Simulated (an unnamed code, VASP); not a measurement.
## Cross-check of SnSe between VASP and the unnamed code

Wanted: the spread between two codes on one cell, functional and k mesh. The cell is generated by rule, not measured, and may not be a known phase. The cell is taken from a series of runs on this material, whose earlier steps may have relaxed, scaled, displaced or heated it; both programs get it as it stands.

Calculated with the unnamed code; plane waves, with VASP 6.6.1 beside it; PBEsol.

The structure was built from a prototype and need not be the compound's stable phase.

## (1) The starting structure

Symmetry: P2_1, No. 4, monoclinic system. Conventional cell: a = 4.709 Å, b = 6.659 Å, c = 4.709 Å, α = 90.00°, β = 90.00°, γ = 90.00°. Nearest to Sn lie 4 Se at 2.75 to 3.02 Å. Nearest to Se lie 4 Sn at 2.75 to 3.02 Å. Farther neighbours and most contacts between anions are not listed.

Structure file:

```cif
data_structure
_symmetry_space_group_name_H-M 'P 1'
_symmetry_Int_Tables_number 1
_cell_length_a 4.7088
_cell_length_b 4.7088
_cell_length_c 6.6593
_cell_angle_alpha 90.000
_cell_angle_beta 90.000
_cell_angle_gamma 90.000
_cell_volume 147.66
loop_
_atom_site_label
_atom_site_type_symbol
_atom_site_fract_x
_atom_site_fract_y
_atom_site_fract_z
_atom_site_occupancy
Sn1 Sn 0.50359 0.50873 0.50000 1
Sn2 Sn 0.99641 0.99127 0.00000 1
Se3 Se 0.01776 0.45679 0.75000 1
Se4 Se 0.48224 0.04321 0.25000 1
```

## (2) the unnamed code: single point, PBEsol, pair 1

The unnamed code runs on its default PAW (the set named soft_2) files.

A single point takes one fixed geometry, so differences don't come from the geometry; what else differs is listed under the comparison.

input.yaml

```yaml
crystal:
  lattice:
    - [0.0, -3.3296317145, -3.3296317145]
    - [0.0, 3.3296317145, -3.3296317145]
    - [6.6592634289, 0.0, 0.0]
  atoms:
    - { symbol: Sn, position: [0.5035875613, 0.5087301208, 0.5] }
    - { symbol: Sn, position: [-0.0035875613, -0.0087301208, 0.0] }
    - { symbol: Se, position: [0.0177585316, 0.4567856517, 0.75] }
    - { symbol: Se, position: [0.4822414684, 0.0432143483, 0.25] }
kpoints:
  mp_grid: { grid: [8, 8, 6] }
hamiltonian:
  xc: pbesol
scf:
  occupations: { method: methfessel_paxton, width: 0.15 }
output:
  forces: true
  stress: true
  eigenvalues: true
```

The run is started by

```
> dft run input.yaml --threads 4 --pin off --max-ram 7168MiB --backend cpu --events-out ev --progress --plain --runs-dir out
```

Numbers of over 12 decimals in the logs are rounded to 6 here.

Log:

```text
Engine: dft, aarch64-unknown-linux-gnu
Pseudopotentials: kind: paw
Pseudopotential: Sn, paw, valence charge 14, recommended cutoff 420 eV (normal), Sn.paw
Pseudopotential: Se, paw, valence charge 16, recommended cutoff 420 eV (normal), Se.paw
Functional definition: PBEsol
  exchange = pbesol_x
  correlation = pbesol_c
Crystal: 4 atoms, lattice volume = 147.655 Å³
Basis set: ecut = 420 eV, 2887 PW (Γ), exchange–correlation on 64×64×90 points (8 copies of the dense FFT grid, shifted against one another)
Bands: 36, of which v1, the nominal top of the filled ones, is band 30 counted from 1 (29 counted from 0)
Symmetry: 2 space group operations
Space group: P21 (ITA 4), of the structure as read, at distance tolerance 5.3e-5 Å
k-points: 136 of 384 (time reversal used)
Non-local potential: Sn, projectors of the file, l = 0: 2, l = 1: 2, l = 2: 2, l = 3: 2
Non-local potential: Se, projectors of the file, l = 0: 2, l = 1: 2, l = 2: 3, l = 3: 1
PAW form: soft (Blöchl's): semilocal exchange-correlation on the pseudo side does not see the compensation charge
PAW frozen core: Sn, regenerated for the run's functional, and the local potential with it (the file was generated under x = pbe(κ = 0.804, μ = 0.219515), c = pbe(β = 0.066725))
PAW frozen core: Se, regenerated for the run's functional, and the local potential with it (the file was generated under x = pbe(κ = 0.804, μ = 0.219515), c = pbe(β = 0.066725))
PAW one-centre angular grid: Sn, 590 points (default); XC on 64 Gauss nodes
PAW one-centre angular grid: Se, 590 points (default); XC on 64 Gauss nodes
Initial density: superposition of atomic densities (neutral atoms: chi_scale 0, normalization atom), corrected by the library's trained network
Initial wavefunctions: pseudopotential atomic-orbital guess
Functional: x = pbesol(κ = 0.804, μ = 0.123457), c = pbesol(β = 0.046)
SCF iter   1: F=—  HF=-22748.426678 eV  |F-HF|=—  |Δ(HF+E_count)|=         —  Δρ=1.59e-3  dr2=2.86e-3  ethr=1.77e-3  ⟨swp⟩=6.3  Hψ=19268  notcnv=0
preconditioner: auto → none  [metal: Δε(μ)=0.033 eV  Ē_g=7.984 eV  σ=0.150 eV  W_gap=0.19  n_scr=36 (ndim 8)  ℏωp=13.7 eV  f_vac=0.182  D(μ)=0.24/eV (n_scr^D=0)  sad-step TF]
SCF iter   2: F=—  HF=-22748.424311 eV  |F-HF|=—  |Δ(HF+E_count)|=   2.37e-3  S|Δr|=    0.00e0  Δρ=1.05e-3  dr2=1.58e-3  ethr=4.76e-6  ⟨swp⟩=2.0  Hψ=10067  notcnv=0
SCF iter   3: F=—  HF=-22748.425262 eV  |F-HF|=—  |Δ(HF+E_count)|=   9.51e-4  S|Δr|=    0.00e0  Δρ=7.91e-4  dr2=1.68e-3  ethr=2.64e-6  ⟨swp⟩=2.0  Hψ=7464  notcnv=0
SCF iter   4: F=—  HF=-22748.424655 eV  |F-HF|=—  |Δ(HF+E_count)|=   6.06e-4  S|Δr|=    0.00e0  Δρ=1.54e-4  dr2=4.53e-5  ethr=2.64e-6  ⟨swp⟩=3.0  Hψ=8823  notcnv=0
SCF iter   5: F=—  HF=-22748.424728 eV  |F-HF|=—  |Δ(HF+E_count)|=   7.26e-5  S|Δr|=    0.00e0  Δρ=1.42e-4  dr2=2.22e-5  ethr=7.55e-8  ⟨swp⟩=2.0  Hψ=7463  notcnv=0
SCF iter   6: F=—  HF=-22748.424720 eV  |F-HF|=—  |Δ(HF+E_count)|=   7.71e-6  S|Δr|=    0.00e0  Δρ=2.85e-5  dr2=1.30e-6  ethr=3.70e-8  ⟨swp⟩=2.0  Hψ=7461  notcnv=0
SCF iter   7: F=—  HF=-22748.424720 eV  |F-HF|=—  |Δ(HF+E_count)|=   7.91e-9  S|Δr|=    0.00e0  Δρ=1.13e-5  dr2=2.06e-7  ethr=2.16e-9  ⟨swp⟩=2.0  Hψ=7461  notcnv=0
SCF iter   8: F=-22748.424720 eV  HF=-22748.424720 eV  |F-HF|=4.78e-8  |Δ(HF+E_count)|=   6.52e-8  S|Δr|=    0.00e0  Δρ=5.64e-6  dr2=4.27e-8  ethr=1.67e-10  ⟨swp⟩=8.7  Hψ=19724  notcnv=0
SCF 1 converged in 8 iterations: F = -22748.424720 eV  dr2 = 4.27e-8
  greatest PAW one-centre occupation: 1.000 electrons in one spin orbital (limit 2), on the Se atom at site 3 (counted from 0), in its partial waves of l = 2
SCF converged after 8 iterations
Stability not checked: this state was not tested for a lower state beside it, because cold or Methfessel-Paxton smearing, or corrected tetrahedra, fill the levels in a way that the test cannot read (fill_not_monotonic; see scf.lower_state_search)
Free energy (F): -22748.424720 eV
Harris-Foulkes:  -22748.424720 eV  (|F-HF|=4.78e-8)
Internal energy: -22748.426515 eV  (E = F + TS)
E sigma→0 (E₀):  -22748.425169 eV
Entropy (-TS):   0.001795 eV (0.449 meV/atom)
Fermi energy:    5.607624 eV
Step filling:    the computed levels leave a gap of 0.0123 eV = 0.1 smearing widths at the electron count; against every level under it full and every level over it empty, smearing changes F+E_penalty+E_count by -9.47e-3 meV and its σ→0 estimate by -0.458 meV
--- Per-component energies (eV) ---
  E_band       = -1158.207183
  E_kinetic    = 606.342837
  E_local      = -8200.606947  (includes V_loc(G=0)·N_el)
  E_nonlocal   = -1247.783925
  E_hartree    = 4166.481651
  E_xc         = -965.192311
  E_vxc        = -388.946959  (∫ρ·V_xc dr)
  E_paw        = -11857.366183  (= ΣΔE_a)
  E_vpaw       = -260.163584  (= ΣTr[D̂ρ^β])
  E_aug_tail   = -0.001202  (compensation charges beyond the density's cutoff)
  E_ewald      = -5252.887015
  E_core_change = 2.586580  (= ΣΔE_core)
  E_smearing   = 0.001795  (= −TS)
  E_closure    = 0.000000  (closes the sum)
  Σ components = -22748.424720   (vs F -22748.424720, Δ=0.00e0)
--- Forces (eV/Å), atoms counted from 1 ---
  atom   1  Sn     0.08085203     0.04429428    -0.10167893
  atom   2  Sn     0.08085203    -0.04429428     0.10167893
  atom   3  Se    -0.08085472    -0.07069835     0.03324578
  atom   4  Se    -0.08085472     0.07069835    -0.03324578
  max |Σ_I F_I| component: 5.37e-6 eV/Å
--- Stress (GPa, compression-positive) ---
       -0.036820       0.000000       0.000000
        0.000000       0.026113      -0.271789
        0.000000      -0.271789      -0.324263
  P = ⅓ Tr σ = -0.1117 GPa (-1.117 kbar)
--- Band table (eV; the first three rows and the last of 136) ---
  k-point 0: bands = [... 26 lower, 3.3081, 3.3555, 3.3978, 4.9316, 5.5932, 7.0493, 7.0913, 7.3139, ... 2 higher]
  k-point 1: bands = [... 26 lower, 3.1935, 3.2301, 3.6284, 4.9237, 5.6399, 6.8365, 7.2905, 7.5197, ... 2 higher]
  k-point 2: bands = [... 26 lower, 2.9152, 2.9335, 4.1300, 4.8527, 5.7845, 6.4160, 7.8138, 8.0224, ... 2 higher]
  k-point 135: bands = [... 26 lower, 1.8539, 1.8539, 5.6256, 5.6256, 7.2792, 7.2792, 7.9010, 7.9010, ... 2 higher]
```

Run time: 13 s. Hardware: 4 threads of Arm Neoverse V2, shared host.

In the SCF lines HF is the Harris–Foulkes energy and dr2 the Hartree energy of the density residual, in eV; the loop may stop once dr2 is under the threshold and the program's other checks hold. Hψ counts applications of the Hamiltonian.

The run ends at a pressure of -0.11 GPa, with forces up to 0.14 eV/Å.

## (3) VASP: single point, PBEsol, pair 1

The same cell, functional, mesh and smearing now go to VASP, with its own data sets.

Lines of VASP's logs that name or quote its potential files are left out.

INCAR

```
SYSTEM = SnSe
PREC = Accurate
ENCUT = 500
EDIFF = 1E-06
NELM = 120
ISMEAR = 1
SIGMA = 0.15
LREAL = .FALSE.
ALGO = Normal
GGA = PS
NBANDS = 26
LORBIT = 11
LWAVE = .FALSE.
LCHARG = .FALSE.
ISIF = 2
LASPH = .TRUE.
GGA_COMPAT = .FALSE.
KPAR = 2
```

POSCAR

```
SnSe
1.0
    0.0000000000     -3.3296317145     -3.3296317145
    0.0000000000      3.3296317145     -3.3296317145
    6.6592634289      0.0000000000      0.0000000000
Sn Se
2 2
Direct
    0.5035875613      0.5087301208      0.5000000000
    0.9964124387      0.9912698792      0.0000000000
    0.0177585316      0.4567856517      0.7500000000
    0.4822414684      0.0432143483      0.2500000000
```

KPOINTS

```
Automatic mesh
0
Gamma
8 8 6
0 0 0
```

Potentials, in the order of the species: Sn_d and Se (PBE family, release 64).

The run is started by

```
> mpirun -np 2 vasp_std
```

Log:

```text
[banner, memory and clock lines left out]
running    2 mpi-ranks, on    1 nodes
 distrk:  each k-point on    1 cores,    2 groups
 distr:  one band on    1 cores,    1 groups

 POSCAR found type information on POSCAR SnSe
 POSCAR found :  2 types and       4 ions
|                                                                             |
|               ----> ADVICE to this user running VASP <----                  |
|                                                                             |
|     You enforced a specific xc type in the INCAR file but a different       |
|     [... a line on the potential file left out ...]
|     I HOPE YOU KNOW WHAT YOU ARE DOING!                                     |
|                                                                             |

 LDA part: xc-table for (Slater+PW92), standard interpolation
 POSCAR, INCAR and KPOINTS ok, starting setup
 FFT: planning ... GRIDC
 FFT: planning ... GRID_SOFT
 FFT: planning ... GRID
 WAVECAR not read
 entering main loop
       N       E                     dE             d eps       ncg     rms          rms(c)
DAV:   1     0.335896535968E+03    0.33590E+03   -0.18472E+04  7100   0.168E+03
DAV:   2     0.299949957993E+02   -0.30590E+03   -0.30044E+03  7336   0.417E+02
DAV:   3    -0.149990389914E+02   -0.44994E+02   -0.44070E+02  9002   0.154E+02
DAV:   4    -0.171962695328E+02   -0.21972E+01   -0.21827E+01  7844   0.352E+01
DAV:   5    -0.172637124074E+02   -0.67443E-01   -0.67391E-01 10212   0.656E+00    0.482E+00
DAV:   6    -0.166811995343E+02    0.58251E+00   -0.15359E+00  8928   0.613E+00    0.294E+00
DAV:   7    -0.166713116708E+02    0.98879E-02   -0.26792E-01  8476   0.196E+00    0.143E+00
DAV:   8    -0.166701776532E+02    0.11340E-02   -0.29535E-02  8432   0.122E+00    0.223E-01
DAV:   9    -0.166698824177E+02    0.29524E-03   -0.64075E-03  8152   0.483E-01    0.773E-02
DAV:  10    -0.166703963018E+02   -0.51388E-03   -0.89864E-04  7324   0.149E-01    0.443E-02
DAV:  11    -0.166705428180E+02   -0.14652E-03   -0.18310E-04  8776   0.604E-02    0.142E-02
DAV:  12    -0.166705543759E+02   -0.11558E-04   -0.27589E-05  8162   0.342E-02    0.583E-03
DAV:  13    -0.166705564858E+02   -0.21100E-05   -0.49176E-06  6356   0.129E-02    0.207E-03
DAV:  14    -0.166705568885E+02   -0.40266E-06   -0.82587E-07  5452   0.679E-03
   1 F= -.16670557E+02 E0= -.16671163E+02  d E =0.181730E-02
```

From OUTCAR (step 3):

```text
ion  position               nearest neighbor table
   1  0.504  0.509  0.500-   4 2.75   3 2.84   3 2.95   4 3.02
   2  0.996  0.991  0.000-   3 2.75   4 2.84   4 2.95   3 3.02
   3  0.018  0.457  0.750-   2 2.75   1 2.84   1 2.95   2 3.02
   4  0.482  0.043  0.250-   1 2.75   2 2.84   2 2.95   1 3.02

  LATTYP: Found a simple tetragonal cell.
 ALAT       =     4.7088103284
 C/A-ratio  =     1.4142135624

 Subroutine GETGRP returns: Found  2 space group operations
 (whereof  1 operations were pure point group operations)

The static configuration has the point symmetry C_1 .
 The point group associated with its full space group is C_2 .

 Found    136 irreducible k-points:

   k-points           NKPTS =    136   k-points in BZ     NKDIM =    136   number of bands    NBANDS=     26

   dimension x,y,z NGX =    36 NGY =   36 NGZ =   50
   dimension x,y,z NGXF=    72 NGYF=   72 NGZF=  100

   ENCUT  =  500.0 eV  36.75 Ry    6.06 a.u.   8.59  8.59 12.14*2*pi/ulx,y,z

   NELECT =      40.0000    total number of electrons

 k-points in reciprocal lattice and weights: Automatic mesh
   0.00000000  0.00000000  0.00000000       0.003
   0.12500000  0.00000000  0.00000000       0.005
   0.00000000  0.12500000  0.00000000       0.005
   0.25000000  0.00000000  0.00000000       0.005
   0.00000000  0.25000000  0.00000000       0.005
   0.37500000  0.00000000  0.00000000       0.005
   0.00000000  0.37500000  0.00000000       0.005
   0.50000000  0.00000000  0.00000000       0.003
   0.00000000  0.50000000  0.00000000       0.003
[...]
-0.37500000  0.50000000  0.50000000       0.005
   0.50000000  0.50000000  0.50000000       0.003

 average (electrostatic) potential at core
       1-103.9930       2-103.9930       3 -55.1077       4 -55.1077

 E-fermi :   3.0310

 k-point     1 :       0.0000    0.0000    0.0000
  band No.  band energies     occupation
    ...
     17       0.7316      2.00000
     18       0.7790      2.00000
     19       0.8211      2.00000
     20       2.3570      2.00000
     21       3.0148      1.18130
     22       4.4686     -0.00000
     23       4.5110     -0.00000
     24       4.7332     -0.00000
     25       7.2757      0.00000
     26       7.5656      0.00000

 k-point     2 :       0.1250    0.0000    0.0000
  band No.  band energies     occupation
    ...
     16      -0.4874      2.00000
     17       0.6669      2.00000
     18       0.7113      2.00000
     19       0.9480      2.00000
     20       2.4757      2.00000
     21       3.3443     -0.01189
     22       4.4423     -0.00000
     23       4.6892     -0.00000
     24       4.8071     -0.00000
     25       7.1001      0.00000
    ...

 k-point     3 :       0.0000    0.1250    0.0000
  band No.  band energies     occupation
    ...
     16      -0.4719      2.00000
     17       0.6385      2.00000
     18       0.7430      2.00000
     19       0.9157      2.00000
     20       2.4898      2.00000
     21       3.3549     -0.00925
     22       4.5279     -0.00000
     23       4.6819     -0.00000
     24       4.6884     -0.00000
     25       7.1207      0.00000
    ...

  Total       -0.0121171      0.0353789     -0.2726764      0.0000000     -0.2509574      0.0000000
  in kB       -0.1314805      0.3838895     -2.9587584      0.0000000     -2.7230900      0.0000000
  external PRESSURE =      -0.9021165 kB  Pullay stress =       0.0000000 kB

  energy-cutoff  :      500.00
  volume of cell :      147.66
      direct lattice vectors                 reciprocal lattice vectors
     0.000000000 -3.329631715 -3.329631715     0.000000000 -0.150166758 -0.150166758
     0.000000000  3.329631715 -3.329631715     0.000000000  0.150166758 -0.150166758
     6.659263429  0.000000000  0.000000000     0.150166758  0.000000000  0.000000000

 POSITION                                       TOTAL-FORCE (eV/Angst)
 -----------------------------------------------------------------------------------
      3.32963      0.01712     -3.37065         0.081309      0.048022     -0.110572
      0.00000     -0.01712     -6.61825         0.081309     -0.048022      0.110572
      4.99445      1.46180     -1.58006        -0.081309     -0.064101      0.029750
      1.66482     -1.46180     -1.74957        -0.081309      0.064101     -0.029750
 -----------------------------------------------------------------------------------
    total drift:                                0.000037     -0.000000      0.000000

  FREE ENERGIE OF THE ION-ELECTRON SYSTEM (eV)
  ---------------------------------------------------
  free  energy   TOTEN  =       -16.6705568885 eV

  energy  without entropy=      -16.6723741897  energy(sigma->0) =      -16.67116266

 total charge
# of ion       s       p       d       tot
------------------------------------------
    1        1.392   0.703   9.976  12.071
    2        1.392   0.703   9.976  12.071
    3        1.488   2.288   0.019   3.795
    4        1.488   2.288   0.019   3.795
--------------------------------------------------
tot          5.761   5.983  19.989  31.732

[... 3 further parts left out ...]
```

The run ends at a pressure of -0.09 GPa, with forces up to 0.15 eV/Å.

## (4) Comparison

Known differences besides the potentials themselves: the data sets hold 60 valence electrons in the unnamed code (on its default PAW (the set named soft_2) files) and 40 in VASP; the cutoff is 420 eV in the unnamed code and 500 eV in VASP; the unnamed code makes its cores anew for this functional, VASP keeps those of its PBE data sets. Total energies have different zeros and are not compared.

Compared:

```csv
quantity,unnamed code,VASP,difference
pressure (GPa),-0.11,-0.09,-0.02
```

Forces (eV/Å; atoms numbered as in POSCAR):

```csv
atom,"unnamed code x, y, z","VASP x, y, z"
Sn1,"0.081, 0.044, -0.102","0.081, 0.048, -0.111"
Sn2,"0.081, -0.044, 0.102","0.081, -0.048, 0.111"
Se3,"-0.081, -0.071, 0.033","-0.081, -0.064, 0.030"
Se4,"-0.081, 0.071, -0.033","-0.081, 0.064, -0.030"
```

The forces differ by 5.0 meV/Å r.m.s., which is 6.8 % of the r.m.s. force of 0.074 eV/Å (both taken over all components).

## (5) VASP: single point, PBEsol, pair 2

With cell and atoms fixed, the geometry can't cause a difference; cores, projectors, grids and the points listed under the comparison can.

INCAR is that of step 3.

POSCAR

```
SnSe
1.0
    0.0000000000     -3.3296317145     -3.3296317145
    0.0000000000      3.3296317145     -3.3296317145
    6.6592634289      0.0000000000      0.0000000000
Sn Se
2 2
Direct
    0.5052182710      0.5126983575      0.5000000000
    0.9947817290      0.9873016425      0.0000000000
    0.0258305914      0.4371427661      0.7500000000
    0.4741694086      0.0628572339      0.2500000000
```

KPOINTS is that of step 3.

The run is started by

```
> mpirun -np 2 vasp_std
```

Log:

```text
[banner, memory and clock lines left out]
running    2 mpi-ranks, on    1 nodes
[...]
[... a notice as in an earlier step ...]

 LDA part: xc-table for (Slater+PW92), standard interpolation
 POSCAR, INCAR and KPOINTS ok, starting setup
[...]
entering main loop
       N       E                     dE             d eps       ncg     rms          rms(c)
DAV:   1     0.335862069697E+03    0.33586E+03   -0.18473E+04  7080   0.168E+03
DAV:   2     0.300065568646E+02   -0.30586E+03   -0.30045E+03  7314   0.417E+02
DAV:   3    -0.150404288532E+02   -0.45047E+02   -0.44109E+02  8972   0.154E+02
DAV:   4    -0.172159797404E+02   -0.21756E+01   -0.21661E+01  7880   0.353E+01
[...]
DAV:  12    -0.166837383717E+02   -0.91836E-05   -0.23893E-05  8336   0.317E-02    0.596E-03
DAV:  13    -0.166837410774E+02   -0.27058E-05   -0.52551E-06  6352   0.136E-02    0.192E-03
DAV:  14    -0.166837413681E+02   -0.29064E-06   -0.65904E-07  5340   0.688E-03
   1 F= -.16683741E+02 E0= -.16684188E+02  d E =0.134078E-02
```

OUTCAR, selected parts (step 5):

```text
  Total        0.0331728      0.0199003     -0.4315474      0.0000000     -0.4847683      0.0000000
  in kB        0.3599515      0.2159348     -4.6826366      0.0000000     -5.2601262      0.0000000
  external PRESSURE =      -1.3689167 kB  Pullay stress =       0.0000000 kB

 POSITION                                       TOTAL-FORCE (eV/Angst)
 -----------------------------------------------------------------------------------
      3.32963      0.02491     -3.38929         0.172204      0.092490     -0.200276
      0.00000     -0.02491     -6.59961         0.172204     -0.092490      0.200276
      4.99445      1.36952     -1.54153        -0.172204      0.016221     -0.010744
      1.66482     -1.36952     -1.78810        -0.172204     -0.016221      0.010744
 -----------------------------------------------------------------------------------
    total drift:                               -0.000004      0.000000      0.000000

  FREE ENERGIE OF THE ION-ELECTRON SYSTEM (eV)
  ---------------------------------------------------
  free  energy   TOTEN  =       -16.6837413681 eV

  energy  without entropy=      -16.6850821501  energy(sigma->0) =      -16.68418830

[... 2 parts as in an earlier step ...]

[... 1 further part left out ...]
[key lines of the parts left out:]
E-fermi :   2.9877
```

Methfessel-Paxton smearing is not meant for a cell with a gap.

(Part 1 of 2 ends here.)

[Lines on the potential files, build, host, timing and source positions are cut from VASP's logs without a mark.]

[Logs are printed without paths, hosts, clocks, repeated set-up lines and the standing remarks that a program may print on its own settings, such as how far it seeks lower states.]

[Hosts, paths, dates, database ids (printed as entryN), source tags and the programs' standing remarks are cut or masked in the printed files.]

[VASP runs that did not converge can be left out without a line of their own.]
